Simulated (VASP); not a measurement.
Input:

```
Tl
1.0
    1.68290    -2.92226     0.00000
    1.68290     2.92226     0.00000
    0.00000     0.00000     5.63811
Tl
2
Direct
  0.33333   0.66667   0.25000
  0.67861   0.34528   0.75000
```

Level of theory: PBE GGA, VASP's PBE PAW potentials (set 64) (plane waves; VASP). Settings: 400 eV cut-off, 11×11×6 Γ-centred mesh, first-order Methfessel-Paxton smearing of 0.10 eV, potentials Tl_d.

Task: Give the stress tensor in GPa (positive for a compressed cell).

Result: 
```
 5.13  -0.15   0.00
-0.15   5.09   0.00
 0.00   0.00   2.91
```
The pressure is its mean diagonal, 4.38 GPa.

The compound is Tl in the hcp structure. The cell was not relaxed at this level, atoms are displaced from their ideal sites.
